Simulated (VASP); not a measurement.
These are RPBE GGA, VASP's PBE PAW potentials (set 64) (plane waves; VASP) values and carry that method's errors.

The input files of a VASP run:

### INCAR
```
SYSTEM = AlSb
PREC = Accurate; ENCUT = 520; LREAL = .FALSE.
LASPH = .TRUE.
EDIFF = 1E-7; NELM = 100; ALGO = Normal
LMAXMIX = 4
ISMEAR = 0; SIGMA = 0.05
GGA = RP
ISIF = 2
LWAVE = .FALSE.; LCHARG = .FALSE.
```

File POSCAR:
```
AlSb
1
    0.0000000000     3.0764713322     3.0764713322
    3.0764713322     0.0000000000     3.0764713322
    3.0764713322     3.0764713322     0.0000000000
Al Sb
1 1
Direct
  0.0000000000   0.0000000000   0.0000000000
  0.2500000000   0.2500000000   0.2500000000
```

KPOINTS:
```
Automatic mesh
0
Gamma
7 7 7
0 0 0
```

POTCAR, in this order: Al Sb (PBE.64 set). Program: vasp_std.

Task: Predict the energy per atom (σ→0), pressure.

Result: 
```yaml
energy per atom (σ→0): -3.811 eV/atom
pressure: 3.31 GPa
```

OSZICAR:
```
...
DAV:   9    -0.762129649652E+01   -0.69630E-03   -0.99670E-04   392   0.207E-01    0.382E-02
DAV:  10    -0.762142050590E+01   -0.12401E-03   -0.12268E-04   408   0.703E-02    0.161E-02
DAV:  11    -0.762150458790E+01   -0.84082E-04   -0.23125E-04   352   0.102E-01    0.816E-03
DAV:  12    -0.762150609157E+01   -0.15037E-05   -0.25533E-06   472   0.133E-02    0.325E-03
DAV:  13    -0.762150639679E+01   -0.30522E-06   -0.39212E-07   384   0.429E-03    0.257E-03
DAV:  14    -0.762150659361E+01   -0.19682E-06   -0.14945E-07   376   0.257E-03    0.940E-05
DAV:  15    -0.762150660236E+01   -0.87477E-08   -0.79110E-09   160   0.602E-04
   1 F= -.76215066E+01 E0= -.76215066E+01  d E =-.174704E-15
```

The compound is AlSb in the zinc blende structure. This cell is one point of a volume scan, at 0.94 of the reference volume.
